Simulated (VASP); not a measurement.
# ZrTi3N4 in VASP: single point with PBE

Aim: the single point of ZrTi3N4 with PBE.

All numbers are computed with VASP 6.6.1; they aren't measurements. Logs are shortened: lines on timing, memory, paths and dates and some standing lists are left out, and cuts for length are marked.

## 1. The cell of the first run

The typed cell holds 8 atoms: a = 4.356 Å, b = 4.357 Å, c = 4.357 Å, α = 89.98°, β = 90.00°, γ = 90.01°.

## 2. Single point, PBE

The input, INCAR:

```
SYSTEM = ZrTi3N4
PREC = Accurate
ENCUT = 520
EDIFF = 1E-7
ISMEAR = 0
SIGMA = 0.2
LREAL = .False.
LASPH = .True.
NELM = 60
ALGO = Normal
ISIF = 2
LWAVE = .False.
LCHARG = .False.
GGA = PE
NBANDS = 44
```

The input, KPOINTS:

```
regular mesh
0
Gamma
  6 6 6
  0 0 0
```

The input, POSCAR:

```
ZrTi3N4
1.0
    4.3561445215     -0.0003797786      0.0000682323
   -0.0003824626      4.3574714696      0.0007816005
    0.0000680981      0.0007792427      4.3571221335
Zr Ti N
1 3 4
Direct
   -0.0000024285      0.0000043990     -0.0000081852
    0.4999928759      0.5000060147     -0.0000107896
   -0.0000180980      0.4999937820      0.4999909231
    0.5000012235      0.0000044997      0.5000085044
    0.0000103208     -0.0000123697      0.4999973042
    0.4999985838      0.0000077941      0.0000157819
   -0.0000002873      0.5000035213     -0.0000079306
    0.5000178098      0.4999923589      0.5000143919
```

Potentials or basis: VASP PAW PBE potentials, release 64 (Zr_sv, Ti_sv, N).

Launch:

```console
$ cat potpaw_PBE.64/Zr_sv/POTCAR potpaw_PBE.64/Ti_sv/POTCAR potpaw_PBE.64/N/POTCAR > POTCAR
$ mpirun -np 1 vasp_std > vasp.out
```

OUTCAR:

```text
SYSTEM = ZrTi3N4
   PREC = Accurate
   ENCUT = 520
   EDIFF = 1E-7
   ISMEAR = 0
   LREAL = .False.
   LASPH = .True.
   NELM = 60
   ISIF = 2
   GGA = PE

 ion  position               nearest neighbor table
   1  1.000  0.000  1.000-   6 2.18   6 2.18   5 2.18   5 2.18   7 2.18   7 2.18   2 3.08   2 3.08
                             3 3.08   4 3.08   3 3.08   4 3.08   4 3.08   4 3.08   2 3.08   2 3.08
   2  0.500  0.500  1.000-   7 2.18   7 2.18   8 2.18   8 2.18   6 2.18   6 2.18   1 3.08   1 3.08
                             1 3.08   1 3.08
   3  1.000  0.500  0.500-   8 2.18   8 2.18   7 2.18   7 2.18   5 2.18   5 2.18   1 3.08   1 3.08
                             1 3.08   1 3.08
   4  0.500  0.000  0.500-   5 2.18   5 2.18   6 2.18   6 2.18   8 2.18   8 2.18   1 3.08   1 3.08
                             1 3.08   1 3.08
   5  0.000  1.000  0.500-   4 2.18   4 2.18   1 2.18   1 2.18   3 2.18   3 2.18
   6  0.500  0.000  0.000-   1 2.18   1 2.18   4 2.18   4 2.18   2 2.18   2 2.18
   7  1.000  0.500  1.000-   2 2.18   2 2.18   3 2.18   3 2.18   1 2.18   1 2.18
   8  0.500  0.500  0.500-   3 2.18   3 2.18   2 2.18   2 2.18   4 2.18   4 2.18

  LATTYP: Found a triclinic cell.
 ALAT       =     4.3571222037
 B/A-ratio  =     1.4140169320
 C/A-ratio  =     1.7320914583
 COS(alpha) =     0.0000187122
 COS(beta)  =     0.5775615983
 COS(gamma) =     0.7069517602

  Lattice vectors:

 A1 = (   0.0000680981,   0.0007792427,   4.3571221335)
 A2 = (   0.0004505607,  -4.3566922269,   4.3563405330)
 A3 = (   4.3558301570,   4.3578709337,   4.3579719663)

Analysis of symmetry for initial positions (statically):
=====================================================================
 Subroutine PRICEL returns:
 Original cell was already a primitive cell.

 Routine SETGRP: Setting up the symmetry group for a
 triclinic supercell.

 Subroutine GETGRP returns: Found  1 space group operations
 (whereof  1 operations were pure point group operations)
 out of a pool of  2 trial point group operations.

The static configuration has the point symmetry C_1 .

Analysis of symmetry for dynamics (positions and initial velocities):
=====================================================================
 Subroutine PRICEL returns:
 Original cell was already a primitive cell.

 Routine SETGRP: Setting up the symmetry group for a
 triclinic supercell.

 Subroutine GETGRP returns: Found  1 space group operations
 (whereof  1 operations were pure point group operations)
 out of a pool of  2 trial point group operations.

The dynamic configuration has the point symmetry C_1 .

 Subroutine INISYM returns: Found  1 space group operations
 (whereof  1 operations are pure point group operations),
 and found     1 'primitive' translations

----------------------------------------------------------------------------------------

                                     Primitive cell

  volume of cell :      82.7059

  direct lattice vectors                    reciprocal lattice vectors
     4.356144522 -0.000379779  0.000068232     0.229560797  0.000020150 -0.000003591
    -0.000382463  4.357471470  0.000781600     0.000020008  0.229490898 -0.000041043
     0.000068098  0.000779243  4.357122133    -0.000003598 -0.000041167  0.229509296

  length of vectors
     4.356144539  4.357471556  4.357122204     0.229560798  0.229490902  0.229509299

  position of ions in fractional coordinates (direct lattice)
     0.999997572  0.000004399  0.999991815
     0.499992876  0.500006015  0.999989210
     0.999981902  0.499993782  0.499990923
     0.500001223  0.000004500  0.500008504
     0.000010321  0.999987630  0.499997304
     0.499998584  0.000007794  0.000015782
     0.999999713  0.500003521  0.999992069
     0.500017810  0.499992359  0.500014392

  ion indices of the primitive-cell ions
   primitive index   ion index
                 1           1
                 2           2
                 3           3
                 4           4
                 5           5
                 6           6
                 7           7
                 8           8

----------------------------------------------------------------------------------------

 KPOINTS: regular mesh

Automatic generation of k-mesh.
 Grid dimensions read from file:
 generate k-points for:    6    6    6

 Generating k-lattice:

  Cartesian coordinates                     Fractional coordinates (reciprocal lattice)
     0.038260133  0.000003358 -0.000000599     0.166666667  0.000000000  0.000000000
     0.000003335  0.038248483 -0.000006841    -0.000000000  0.166666667  0.000000000
    -0.000000600 -0.000006861  0.038251549    -0.000000000 -0.000000000  0.166666667

  Length of vectors
     0.038260133  0.038248484  0.038251550

  Shift w.r.t. Gamma in fractional coordinates (k-lattice)
     0.000000000  0.000000000  0.000000000

 Subroutine IBZKPT returns following result:
 ===========================================

 Found    112 irreducible k-points:

 Following reciprocal coordinates:
            Coordinates               Weight
  0.000000  0.000000  0.000000      1.000000
  0.166667 -0.000000  0.000000      2.000000
  0.333333 -0.000000  0.000000      2.000000
  0.500000 -0.000000 -0.000000      1.000000
  0.000000  0.166667 -0.000000      2.000000
  0.166667  0.166667  0.000000      2.000000
[... 16 lines left out ...]
  0.333333 -0.000000  0.166667      2.000000
  0.500000 -0.000000  0.166667      2.000000
 [... further k-points ...]
   k-points           NKPTS =    112   k-points in BZ     NKDIM =    112   number of bands    NBANDS=     44
   number of dos      NEDOS =    301   number of ions     NIONS =      8
   total plane-waves  NPLWV =  32768
   dimension x,y,z NGX =    32 NGY =   32 NGZ =   32
   dimension x,y,z NGXF=    64 NGYF=   64 NGZF=   64
   ions per type =               1   3   4
   NGX,Y,Z   is equivalent  to a cutoff of  12.21, 12.21, 12.21 a.u.
   NGXF,Y,Z  is equivalent  to a cutoff of  24.42, 24.42, 24.42 a.u.
 SYSTEM =  ZrTi3N4
   PREC   = accura    normal or accurate (medium, high low for compatibility)
   ISTART =      0    job   : 0-new  1-cont  2-samecut
   ICHARG =      2    charge: 1-file 2-atom 10-const
   ISPIN  =      1    spin polarized calculation?
   LNONCOLLINEAR =      F non collinear calculations
   LSORBIT =      F    spin-orbit coupling
   LASPH  =      T    aspherical Exc in radial PAW
   ENCUT  =  520.0 eV  38.22 Ry    6.18 a.u.   8.10  8.10  8.10*2*pi/ulx,y,z
   NELM   =     60;   NELMIN=  2; NELMDL= -5     # of ELM steps
   EDIFF  = 0.1E-06   stopping-criterion for ELM
   LREAL  =      F    real-space projection
   EDIFFG = 0.1E-05   stopping-criterion for IOM
   NSW    =      0    number of steps for IOM
   IBRION =     -1    ionic relax: 0-MD 1-quasi-New 2-CG
   NFREE  =      0    steps in history (QN), initial steepest desc. (CG)
   ISIF   =      2    stress and relaxation
   ISYM   =      2    0-nonsym 1-usesym 2-fastsym
   POTIM  = 0.5000    time-step for ionic-motion
   TEBEG  =    0.0;   TEEND  =   0.0 temperature during run
   PSTRESS=    0.0 pullay stress
   NELECT =      68.0000    total number of electrons
   NUPDOWN=      -1.0000    fix difference up-down
   EMIN   =  10.00;   EMAX   =-10.00  energy-range for DOS
   EFERMI =   0.00;   METHOD = LEGACY
   ISMEAR =     0;   SIGMA  =   0.20  broadening in eV -4-tet -1-fermi 0-gaus
   EFERMI_NEDOS =   21; number of points for ismear=-14 and -15
   IALGO  =     38    algorithm
   IMIX   =      4    mixing-type and parameters
     AMIX     =   0.40;   BMIX     =  1.00
     AMIX_MAG =   1.60;   BMIX_MAG =  1.00
  volume/ion in A,a.u.               =      10.34        69.77
  Fermi-wavevector in a.u.,A,eV,Ry     =   1.533671  2.898218 32.002911  2.352148
  Thomas-Fermi vector in A             =   2.640706
   LORBIT       =      0    0 simple, 1 ext, 2 COOP (PROOUT), +10 PAW based schemes
   GGA     = PE    functional components
   LHFCALC =     F    Hartree Fock is set to
   AEXX    =    0.0000 exact exchange contribution
   IVDW    =     0    specifies the selected vdW correction
   LEPSILON=     F    determine dielectric tensor
   LRPA    =     F    only Hartree local field effects (RPA)
 non-spin polarized calculation
 Gauss-broadening in eV      SIGMA  =   0.20
  energy-cutoff  :      520.00
  volume of cell :       82.71
 maximum number of plane-waves:      2272
   NGX = 17   NGY = 17   NGZ = 17

 number of electron      68.0000031 magnetization

 Free energy of the ion-electron system (eV)
  ---------------------------------------------------
  ext. energy  EPLUGINS =         0.00000000
  ---------------------------------------------------
  free energy    TOTEN  =       -78.76279767 eV

  energy without entropy =      -78.67254564  energy(sigma->0) =      -78.71767166

 E-fermi :  11.2571     XC(G=0): -12.7680

 val. band max:       11.1920801892   @ k =  -0.3333  -0.1667   0.3333
 cond. band min:      11.2810831188   @ k =  -0.0000   0.1667   0.1667
 fundamental gap:      0.0890029295
 Fermi energy:        11.2571337283

 k-point     1 :       0.0000    0.0000    0.0000
  band No.  band energies     occupation
      1     -46.5992      2.00000
      2     -46.5313      2.00000
      3     -46.5312      2.00000
      4     -37.6529      2.00000
      5     -23.0030      2.00000
      6     -23.0027      2.00000
[... 36 lines left out ...]
     43      13.2683      0.00000
     44      13.4087      0.00000

 k-point     2 :       0.1667   -0.0000    0.0000
  band No.  band energies     occupation
      1     -46.5951      2.00000
      2     -46.5352      2.00000
      3     -46.5312      2.00000
      4     -37.6528      2.00000
      5     -22.9914      2.00000
      6     -22.9910      2.00000
[... 1026 lines left out ...]
 k-point    24 :       0.5000   -0.0000    0.1667
  band No.  band energies     occupation
      1     -46.5731      2.00000
      2     -46.5537      2.00000
      3     -46.5340      2.00000
      4     -37.6521      2.00000
      5     -22.9660      2.00000
      6     -22.9311      2.00000
[... 36 lines left out ...]
     43      13.3764      0.00000
     44      13.9869      0.00000

 [... further k-points ...]

------------------------ aborting loop because EDIFF is reached ----------------------------------------

  FORCE on cell =-STRESS in cart. coord.  units (eV):
  Direction    XX          YY          ZZ          XY          YZ          ZX
  --------------------------------------------------------------------------------------
  -------------------------------------------------------------------------------------
  Total        0.3208482      0.2570048      0.2736465      0.0126846     -0.0259033     -0.0022629
  in kB        6.2154657      4.9786931      5.3010752      0.2457260     -0.5017986     -0.0438365
  external PRESSURE =       5.4984113 kB  Pullay stress =       0.0000000 kB

 VOLUME and BASIS-vectors are now :
 -----------------------------------------------------------------------------
  energy-cutoff  :      520.00
  volume of cell :       82.71
      direct lattice vectors                 reciprocal lattice vectors
     4.356144522 -0.000379779  0.000068232     0.229560797  0.000020150 -0.000003591
    -0.000382463  4.357471470  0.000781600     0.000020008  0.229490898 -0.000041043
     0.000068098  0.000779243  4.357122133    -0.000003598 -0.000041167  0.229509296

 POSITION                                       TOTAL-FORCE (eV/Angst)
 -----------------------------------------------------------------------------------
      4.35620      0.00042      4.35715         0.000230     -0.000301      0.000736
      2.17792      2.17935      4.35750         0.000443     -0.000210      0.000583
      4.35591      2.17872      2.17898         0.000894      0.000207      0.000384
      2.17811      0.00022      2.17863         0.000122     -0.000268     -0.000278
     -0.00030      4.35781      2.17933        -0.000508      0.000496     -0.000188
      2.17807     -0.00016      0.00010        -0.000059     -0.000220     -0.000656
      4.35602      2.17915      4.35755        -0.000153     -0.000071      0.000148
      2.17799      2.17890      2.17905        -0.000970      0.000367     -0.000729
 -----------------------------------------------------------------------------------
    total drift:                                0.000005      0.000001     -0.000001

  FREE ENERGIE OF THE ION-ELECTRON SYSTEM (eV)
  ---------------------------------------------------
  free  energy   TOTEN  =       -78.7627976740 eV

  energy  without entropy=      -78.6725456380  energy(sigma->0) =      -78.71767166
```

It took 3 min on 1 thread of Intel Xeon 6975P-C (Granite Rapids), shared host; peak memory 0.44 GiB.

Results:

```
Free energy            : -78.7628 eV
Pressure               : 0.5 GPa
Band gap on the k mesh : zero (bands 34 and 35 overlap by 3.60 eV)
```

The gap in the log of VASP goes by the Fermi energy; the results here count the filled bands.